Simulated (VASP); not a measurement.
## CdF2: accuracy against cost in the k-mesh and PAW data sets

How sensitive are energy, pressure and forces of CdF2 to the k-mesh and PAW data sets? The atoms are off their equilibrium sites, so that forces can be compared too. The series runs use r2SCAN. The k-mesh tried: 2 2 2; 3 3 3; 4 4 4; 5 5 5; 6 6 6; 9 9 9; 11 11 11; 13 13 13. The PAW data sets tried: minimal 64: Cd F; recommended 54: Cd F; gw 64: Cd_sv_GW F_GW; hard 64: Cd F_h; soft 64: Cd F_s. Left out of this account: 1 further run (self-consistent run: it ended just at its time limit, and its output was not read). The atoms of the start are displaced at random from the sites of a Fm-3m cell.

Main program and level: VASP 6.6.1; r2SCAN; plane waves and PAW (Cd, F), in the first sound run; inputs show where later runs differ.

### 1. The structure

Symmetry: P1, No. 1, triclinic system. Conventional cell: a = 3.810 Å, b = 3.810 Å, c = 3.810 Å, α = 60.00°, β = 60.00°, γ = 60.00°. Cd has 8 F at 2.26 to 2.41 Å nearest. Nearest to F lie 4 Cd at 2.29 to 2.37 Å. F has 4 Cd at 2.26 to 2.41 Å nearest. Farther neighbours and most contacts between anions are not listed.

### 2. K-mesh: 2 2 2

The sum over the zone converges with the mesh, fast for insulators and slowly for metals. r2SCAN adds the kinetic-energy density, costs more than a GGA and is run with LASPH.

File INCAR:

```
SYSTEM = CdF2
PREC = Accurate
ENCUT = 520
EDIFF = 1E-06
NELM = 100
ISMEAR = -1
SIGMA = 0.05
LREAL = .FALSE.
ALGO = Normal
METAGGA = R2SCAN
LASPH = .TRUE.
NBANDS = 19
LORBIT = 11
LWAVE = .FALSE.
LCHARG = .FALSE.
NCORE = 4
ISIF = 2
```

File POSCAR:

```
CdF2
1.0
    0.0000000000      2.6940000000      2.6940000000
    2.6940000000      0.0000000000      2.6940000000
    2.6940000000      2.6940000000      0.0000000000
Cd F
1 2
Direct
    0.0015780000     -0.0004940000      0.0101050000
    0.2652150000      0.2526630000      0.2491490000
    0.7746410000      0.7377590000      0.7370220000
```

File KPOINTS:

```
Automatic mesh
0
Gamma
2 2 2
0 0 0
```

PAW data sets: Cd and F (PBE family, release 64).

On the command line:

```console
$ mpirun -np 4 vasp_std
```

What it wrote:

```text
[banner, memory and clock lines left out]
running    4 mpi-ranks, on    1 nodes
 distrk:  each k-point on    4 cores,    1 groups
 distr:  one band on    4 cores,    1 groups

 POSCAR found type information on POSCAR CdF
 POSCAR found :  2 types and       3 ions
|                                                                             |
|               ----> ADVICE to this user running VASP <----                  |
|                                                                             |
|     You enforced a specific xc type in the INCAR file but a different       |
|     [... a line on the potential file left out ...]
|     I HOPE YOU KNOW WHAT YOU ARE DOING!                                     |
|                                                                             |

 LDA part: xc-table for (None), standard interpolation
 POSCAR, INCAR and KPOINTS ok, starting setup
 FFT: planning ... GRIDC
 FFT: planning ... GRID_SOFT
 FFT: planning ... GRID
 WAVECAR not read
 entering main loop
       N       E                     dE             d eps       ncg     rms          rms(c)
DAV:   1     0.173828111059E+03    0.17383E+03   -0.15577E+04   312   0.141E+03
DAV:   2    -0.343208420685E+02   -0.20815E+03   -0.19877E+03   327   0.360E+02
DAV:   3    -0.430163077840E+02   -0.86955E+01   -0.86751E+01   340   0.816E+01
DAV:   4    -0.430537465547E+02   -0.37439E-01   -0.37437E-01   333   0.545E+00
DAV:   5    -0.430538713552E+02   -0.12480E-03   -0.12480E-03   345   0.293E-01    0.890E+00
DAV:   6    -0.335691042333E+02    0.94848E+01   -0.41769E+00   304   0.383E+01    0.958E+00
DAV:   7    -0.335713330718E+02   -0.22288E-02   -0.11883E+00   307   0.987E+00    0.510E+00
DAV:   8    -0.336023455203E+02   -0.31012E-01   -0.12649E-01   324   0.492E+00    0.164E+00
DAV:   9    -0.335983418134E+02    0.40037E-02   -0.55992E-02   313   0.234E+00    0.250E-01
DAV:  10    -0.335993156642E+02   -0.97385E-03   -0.47736E-03   319   0.630E-01    0.251E-01
DAV:  11    -0.335994133633E+02   -0.97699E-04   -0.21692E-03   313   0.457E-01    0.143E-01
DAV:  12    -0.335993357601E+02    0.77603E-04   -0.12776E-04   331   0.143E-01    0.436E-02
DAV:  13    -0.335993168632E+02    0.18897E-04   -0.47162E-05   337   0.723E-02    0.125E-02
DAV:  14    -0.335993155759E+02    0.12873E-05   -0.22548E-05   328   0.462E-02    0.138E-02
DAV:  15    -0.335993146357E+02    0.94029E-06   -0.20288E-06   244   0.144E-02
   1 F= -.33599315E+02 E0= -.33599315E+02  d E =-.483956E-10
```

Run time: 14 s. Hardware: 4 MPI ranks of Intel Xeon Platinum 8259CL at 2.50GHz (Skylake/Cascade Lake), shared host; peak memory 0.44 GiB.

The logs omit lines about the potential files and the build; timing stands in the text.

From OUTCAR (step 2):

```text
ion  position               nearest neighbor table
   1  0.002  1.000  0.010-   3 2.26   2 2.29   3 2.30   2 2.32   2 2.35   2 2.37   3 2.37   3 2.41

  LATTYP: Found a face centered cubic cell.
 ALAT       =     5.3880000000

 Subroutine GETGRP returns: Found  1 space group operations
 (whereof  1 operations were pure point group operations)

The static configuration has the point symmetry C_1 .

 Found      8 irreducible k-points:

   k-points           NKPTS =      8   k-points in BZ     NKDIM =      8   number of bands    NBANDS=     19

   dimension x,y,z NGX =    28 NGY =   28 NGZ =   28
   dimension x,y,z NGXF=    56 NGYF=   56 NGZF=   56

   ENCUT  =  520.0 eV  38.22 Ry    6.18 a.u.   7.08  7.08  7.08*2*pi/ulx,y,z

   NELECT =      26.0000    total number of electrons

 k-points in reciprocal lattice and weights: Automatic mesh
   0.00000000  0.00000000  0.00000000       0.125
   0.50000000  0.00000000  0.00000000       0.125
   0.00000000  0.50000000  0.00000000       0.125
   0.00000000  0.00000000  0.50000000       0.125
   0.50000000  0.50000000  0.50000000       0.125
   0.50000000  0.50000000  0.00000000       0.125
   0.00000000  0.50000000  0.50000000       0.125
   0.50000000  0.00000000  0.50000000       0.125

 average (electrostatic) potential at core
       1 -44.6153       2 -82.2443       3 -82.2492

 E-fermi :  -0.6793

 k-point     1 :       0.0000    0.0000    0.0000
  band No.  band energies     occupation
    ...
      9      -2.7850      2.00000
     10      -2.7642      2.00000
     11      -2.3914      2.00000
     12      -2.3347      2.00000
     13      -2.2746      2.00000
     14       1.8981      0.00000
     15      11.7004      0.00000
     16      11.7635      0.00000
     17      11.8383      0.00000
     18      16.0590      0.00000
    ...

 k-point     2 :       0.5000    0.0000    0.0000
  band No.  band energies     occupation
    ...
      9      -4.1076      2.00000
     10      -3.7534      2.00000
     11      -3.5251      2.00000
     12      -2.2977      2.00000
     13      -2.1470      2.00000
     14       6.1111      0.00000
     15       7.8361      0.00000
     16      13.4811      0.00000
     17      14.0179      0.00000
     18      16.8652      0.00000
    ...

 k-point     3 :       0.0000    0.5000    0.0000
  band No.  band energies     occupation
    ...
      9      -4.0799      2.00000
     10      -3.7855      2.00000
     11      -3.5989      2.00000
     12      -2.2976      2.00000
     13      -2.1621      2.00000
     14       6.1791      0.00000
     15       7.8754      0.00000
     16      13.5372      0.00000
     17      13.9932      0.00000
     18      16.8524      0.00000
    ...

  Total        0.4598126      0.4498349      0.4343007     -0.0398813     -0.1922524     -0.0824083
  in kB       18.8394714     18.4306649     17.7941957     -1.6340180     -7.8769779     -3.3764399
  external PRESSURE =      18.3547773 kB  Pullay stress =       0.0000000 kB

  energy-cutoff  :      520.00
  volume of cell :       39.10
      direct lattice vectors                 reciprocal lattice vectors
     0.000000000  2.694000000  2.694000000    -0.185597624  0.185597624  0.185597624
     2.694000000  0.000000000  2.694000000     0.185597624 -0.185597624  0.185597624
     2.694000000  2.694000000  0.000000000     0.185597624  0.185597624 -0.185597624

 POSITION                                       TOTAL-FORCE (eV/Angst)
 -----------------------------------------------------------------------------------
      2.71989      0.03147      2.69692        -0.341877     -0.006713      0.229500
      1.35188      1.38570      1.39516        -0.091488     -0.052989     -0.166423
      3.97306      4.07242      4.07441         0.433365      0.059701     -0.063077
 -----------------------------------------------------------------------------------
    total drift:                               -0.000182      0.000222      0.001169

  FREE ENERGIE OF THE ION-ELECTRON SYSTEM (eV)
  ---------------------------------------------------
  free  energy   TOTEN  =       -33.5993146357 eV

  energy  without entropy=      -33.5993146356  energy(sigma->0) =      -33.59931464

 total charge
# of ion       s       p       d       tot
------------------------------------------
    1        0.203   0.183   9.710  10.096
    2        1.740   4.382   0.000   6.122
    3        1.740   4.383   0.000   6.123
--------------------------------------------------
tot          3.683   8.947   9.710  22.340

[... 3 further parts left out ...]
```

The gap is read on the k-mesh alone, so it is an upper bound where the band edges lie off the mesh. Spin-orbit coupling is off here; it would split degenerate levels. The PAW data sets were made with PBE, which is usual practice but a small mismatch for other functionals.

This step gave:

| Quantity | Value |
| --- | --- |
| SCF cycles | 15 |
| electrons | 26 |
| bands | 19 |
| irreducible k-points | 8 |
| symmetry operations | 1 |
| free energy (TOTEN) | -33.60 eV |
| Fermi energy | -0.6793 eV |
| pressure | 1.835 GPa |
| metallic | no |
| valence top at k | 0, 0.5, 0.5 |
| conduction bottom at k | 0, 0, 0 |
| least direct gap at k | 0, 0, 0 |
| gap on the k-mesh | 3.751 eV |
| least direct gap on the k-mesh | 4.173 eV |

The series starts at -11.1998 eV an atom and 1.84 GPa, after 15 cycles in 14 s.

### 3. K-mesh: 3 3 3

Edit INCAR of step 2 so:

```diff
@@ -15,3 +15,4 @@
 LCHARG = .FALSE.
-NCORE = 4
+KPAR = 2
+NCORE = 2
 ISIF = 2
```

POSCAR is that of step 2.

File KPOINTS:

```
Automatic mesh
0
Gamma
3 3 3
0 0 0
```

On the command line:

```console
$ mpirun -np 4 vasp_std
```

What it wrote:

```text
[banner, memory and clock lines left out]
running    4 mpi-ranks, on    1 nodes
[...]
[... a notice as in an earlier step ...]

 LDA part: xc-table for (None), standard interpolation
 POSCAR, INCAR and KPOINTS ok, starting setup
[...]
entering main loop
       N       E                     dE             d eps       ncg     rms          rms(c)
DAV:   1     0.170440001591E+03    0.17044E+03   -0.15835E+04   548   0.142E+03
DAV:   2    -0.344183608370E+02   -0.20486E+03   -0.19679E+03   587   0.363E+02
DAV:   3    -0.430805200849E+02   -0.86622E+01   -0.86400E+01   605   0.814E+01
DAV:   4    -0.431162072173E+02   -0.35687E-01   -0.35686E-01   574   0.534E+00
[...]
DAV:  13    -0.336890249322E+02    0.11837E-04   -0.26888E-05   574   0.583E-02    0.158E-02
DAV:  14    -0.336890225095E+02    0.24228E-05   -0.32563E-05   562   0.552E-02    0.151E-02
DAV:  15    -0.336890215169E+02    0.99253E-06   -0.16695E-06   393   0.126E-02
   1 F= -.33689022E+02 E0= -.33689022E+02  d E =-.410824E-10
```

Wall time 17 s (4 MPI ranks); peak memory 0.54 GiB; 57 s of CPU time.

Parts of OUTCAR (step 3):

```text
  Total        0.3486945      0.3395878      0.3237436     -0.0395078     -0.1894674     -0.0821487
  in kB       14.2867310     13.9136135     13.2644424     -1.6187165     -7.7628711     -3.3658011
  external PRESSURE =      13.8215957 kB  Pullay stress =       0.0000000 kB

 POSITION                                       TOTAL-FORCE (eV/Angst)
 -----------------------------------------------------------------------------------
      2.71989      0.03147      2.69692        -0.347498     -0.006332      0.233103
      1.35188      1.38570      1.39516        -0.086631     -0.052946     -0.167841
      3.97306      4.07242      4.07441         0.434129      0.059279     -0.065261
 -----------------------------------------------------------------------------------
    total drift:                               -0.000016     -0.000002      0.001046

  FREE ENERGIE OF THE ION-ELECTRON SYSTEM (eV)
  ---------------------------------------------------
  free  energy   TOTEN  =       -33.6890215169 eV

  energy  without entropy=      -33.6890215169  energy(sigma->0) =      -33.68902152

[... 1 part as in an earlier step ...]

[... 2 further parts left out ...]
[key lines of the parts left out:]
E-fermi :  -0.8325
```

Against the run before the energy moves by -29.90 meV an atom and the pressure by -0.45 GPa, after 15 cycles in 17 s.

### 4. K-mesh: 4 4 4

Edit INCAR of step 3 so:

```diff
@@ -15,4 +15,3 @@
 LCHARG = .FALSE.
-KPAR = 2
-NCORE = 2
+KPAR = 4
 ISIF = 2
```

POSCAR is that of step 3.

File KPOINTS:

```
Automatic mesh
0
Gamma
4 4 4
0 0 0
```

On the command line:

```console
$ mpirun -np 4 vasp_std
```

What it wrote:

```text
[banner, memory and clock lines left out]
running    4 mpi-ranks, on    1 nodes
[...]
[... a notice as in an earlier step ...]

 LDA part: xc-table for (None), standard interpolation
 POSCAR, INCAR and KPOINTS ok, starting setup
[...]
entering main loop
       N       E                     dE             d eps       ncg     rms          rms(c)
DAV:   1     0.176476288512E+03    0.17648E+03   -0.15889E+04  1408   0.142E+03
DAV:   2    -0.339290854618E+02   -0.21041E+03   -0.20270E+03  1479   0.365E+02
DAV:   3    -0.430798402438E+02   -0.91508E+01   -0.91251E+01  1527   0.846E+01
DAV:   4    -0.431190642675E+02   -0.39224E-01   -0.39222E-01  1487   0.567E+00
[...]
DAV:  13    -0.336942856950E+02    0.10897E-04   -0.22453E-05  1503   0.527E-02    0.182E-02
DAV:  14    -0.336942820767E+02    0.36183E-05   -0.41135E-05  1404   0.611E-02    0.149E-02
DAV:  15    -0.336942810944E+02    0.98229E-06   -0.15138E-06   967   0.115E-02
   1 F= -.33694281E+02 E0= -.33694281E+02  d E =-.827815E-11
```

Wall time 34 s (4 MPI ranks); peak memory 0.65 GiB.

Parts of OUTCAR (step 4):

```text
  Total        0.3405006      0.3314426      0.3155959     -0.0395410     -0.1896738     -0.0821233
  in kB       13.9510116     13.5798862     12.9306149     -1.6200771     -7.7713248     -3.3647612
  external PRESSURE =      13.4871709 kB  Pullay stress =       0.0000000 kB

 POSITION                                       TOTAL-FORCE (eV/Angst)
 -----------------------------------------------------------------------------------
      2.71989      0.03147      2.69692        -0.348001     -0.006311      0.233428
      1.35188      1.38570      1.39516        -0.085948     -0.052914     -0.167915
      3.97306      4.07242      4.07441         0.433949      0.059225     -0.065513
 -----------------------------------------------------------------------------------
    total drift:                               -0.000018     -0.000028      0.001054

  FREE ENERGIE OF THE ION-ELECTRON SYSTEM (eV)
  ---------------------------------------------------
  free  energy   TOTEN  =       -33.6942810944 eV

  energy  without entropy=      -33.6942810944  energy(sigma->0) =      -33.69428109

[... 1 part as in an earlier step ...]

[... 2 further parts left out ...]
[key lines of the parts left out:]
E-fermi :  -0.6511
```

Against the run before the energy moves by -1.75 meV an atom and the pressure by -0.03 GPa, after 15 cycles in 34 s.

### 5. K-mesh: 5 5 5

INCAR is that of step 4.

POSCAR is that of step 4.

File KPOINTS:

```
Automatic mesh
0
Gamma
5 5 5
0 0 0
```

On the command line:

```console
$ mpirun -np 4 vasp_std
```

What it wrote:

```text
[... set-up lines as in an earlier step ...]
 entering main loop
       N       E                     dE             d eps       ncg     rms          rms(c)
DAV:   1     0.174007702424E+03    0.17401E+03   -0.15844E+04  2482   0.141E+03
DAV:   2    -0.340690750055E+02   -0.20808E+03   -0.20089E+03  2586   0.365E+02
DAV:   3    -0.430806103748E+02   -0.90115E+01   -0.89835E+01  2706   0.836E+01
DAV:   4    -0.431195670730E+02   -0.38957E-01   -0.38953E-01  2550   0.558E+00
[...]
DAV:  14    -0.336949754505E+02    0.39043E-05   -0.43488E-05  2445   0.623E-02    0.152E-02
DAV:  15    -0.336949744282E+02    0.10224E-05   -0.16124E-06  1846   0.116E-02    0.657E-03
DAV:  16    -0.336949741529E+02    0.27523E-06   -0.86092E-07  1317   0.869E-03
   1 F= -.33694974E+02 E0= -.33694974E+02  d E =-.172983E-10
```

Elapsed: 52 s, on 4 MPI ranks; peak memory 0.7 GiB; 3.1 min of CPU time.

OUTCAR, selected parts (step 5):

```text
  Total        0.3594957      0.3504402      0.3346010     -0.0395106     -0.1895437     -0.0821070
  in kB       14.7292787     14.3582558     13.7092941     -1.6188287     -7.7659979     -3.3640937
  external PRESSURE =      14.2656096 kB  Pullay stress =       0.0000000 kB

 POSITION                                       TOTAL-FORCE (eV/Angst)
 -----------------------------------------------------------------------------------
      2.71989      0.03147      2.69692        -0.348026     -0.006302      0.233442
      1.35188      1.38570      1.39516        -0.085856     -0.052906     -0.167907
      3.97306      4.07242      4.07441         0.433882      0.059208     -0.065535
 -----------------------------------------------------------------------------------
    total drift:                               -0.000005     -0.000020      0.001036

  FREE ENERGIE OF THE ION-ELECTRON SYSTEM (eV)
  ---------------------------------------------------
  free  energy   TOTEN  =       -33.6949741529 eV

  energy  without entropy=      -33.6949741529  energy(sigma->0) =      -33.69497415

[... 1 part as in an earlier step ...]

[... 2 further parts left out ...]
[key lines of the parts left out:]
E-fermi :  -0.7275
```

Against the run before the energy moves by -0.23 meV an atom and the pressure by +0.08 GPa, after 16 cycles in 52 s.

### 6. K-mesh: 6 6 6

INCAR is that of step 5.

POSCAR is that of step 5.

File KPOINTS:

```
Automatic mesh
0
Gamma
6 6 6
0 0 0
```

On the command line:

```console
$ mpirun -np 4 vasp_std
```

What it wrote:

```text
[... set-up lines as in an earlier step ...]
 entering main loop
       N       E                     dE             d eps       ncg     rms          rms(c)
DAV:   1     0.172542317357E+03    0.17254E+03   -0.16003E+04  4424   0.142E+03
DAV:   2    -0.341142862427E+02   -0.20666E+03   -0.19966E+03  4610   0.362E+02
DAV:   3    -0.430802767629E+02   -0.89660E+01   -0.89378E+01  4750   0.833E+01
DAV:   4    -0.431195652023E+02   -0.39288E-01   -0.39285E-01  4594   0.561E+00
[...]
DAV:  14    -0.336950207468E+02    0.41606E-05   -0.45533E-05  4481   0.640E-02    0.154E-02
DAV:  15    -0.336950197161E+02    0.10307E-05   -0.16057E-06  3327   0.117E-02    0.677E-03
DAV:  16    -0.336950194223E+02    0.29381E-06   -0.90114E-07  2463   0.884E-03
   1 F= -.33695019E+02 E0= -.33695019E+02  d E =-.574918E-10
```

It took 89 s on 4 MPI ranks; peak memory 0.81 GiB; 5.3 min of CPU time.

OUTCAR, selected parts (step 6):

```text
  Total        0.3586014      0.3495402      0.3336954     -0.0395147     -0.1895642     -0.0821084
  in kB       14.6926389     14.3213813     13.6721882     -1.6189987     -7.7668366     -3.3641485
  external PRESSURE =      14.2287361 kB  Pullay stress =       0.0000000 kB

 POSITION                                       TOTAL-FORCE (eV/Angst)
 -----------------------------------------------------------------------------------
      2.71989      0.03147      2.69692        -0.348024     -0.006304      0.233440
      1.35188      1.38570      1.39516        -0.085860     -0.052906     -0.167906
      3.97306      4.07242      4.07441         0.433884      0.059210     -0.065534
 -----------------------------------------------------------------------------------
    total drift:                               -0.000006     -0.000021      0.001036

  FREE ENERGIE OF THE ION-ELECTRON SYSTEM (eV)
  ---------------------------------------------------
  free  energy   TOTEN  =       -33.6950194223 eV

  energy  without entropy=      -33.6950194222  energy(sigma->0) =      -33.69501942

[... 1 part as in an earlier step ...]

[... 2 further parts left out ...]
[key lines of the parts left out:]
E-fermi :  -0.7825
```

Against the run before the energy moves by -0.02 meV an atom while the pressure stays within 0.01 GPa, after 16 cycles in 89 s.

[end of part 1 of 3]

[Lines on the potential files, build, host, timing and source positions are cut from VASP's logs without a mark.]

[Logs are printed without paths, hosts, clocks, repeated set-up lines and the standing remarks that a program may print on its own settings, such as how far it seeks lower states.]

[Hosts, paths, dates, database ids (printed as entryN), source tags and the programs' standing remarks are cut or masked in the printed files.]

[A measured line is paired with the nearest computed mode of its activity, which favours agreement.]

[In band tables of VASP the shares of atoms and orbitals are scaled to a sum of 1 inside the atoms' spheres.]
